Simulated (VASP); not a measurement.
OSZICAR of a VASP run on BrGe8H2:

File OSZICAR:
```
       N       E                     dE             d eps       ncg     rms          rms(c)
DAV:   1    -0.177316121145E+03   -0.17732E+03   -0.20794E-07  1356   0.112E-03    0.165E-04
DAV:   2    -0.177316121152E+03   -0.72596E-08   -0.75922E-08  1148   0.687E-04    0.176E-04
DAV:   3    -0.177316121154E+03   -0.21337E-08   -0.28057E-08  1007   0.368E-04    0.172E-04
DAV:   4    -0.177316121155E+03   -0.76216E-09   -0.11591E-08  1002   0.223E-04
   1 F= -.18594505E+03 E0= -.18594505E+03  d E =-.956508E-15
```

Question: Which electronic solver shows in the log?

Answer: It is blocked Davidson (ALGO = Normal, or the opening steps of other solvers). The INCAR had ALGO = Normal.

Question: Can the final energy be trusted as converged?

Answer: The run converged. It stopped with EDIFF = 1E-6, NELM = 100 (PBE GGA with D3 dispersion (Becke-Johnson damping), plane waves, VASP's PBE PAW potentials (set 64)).

The cell is a thin slab with vacuum, built from Ge (diamond).
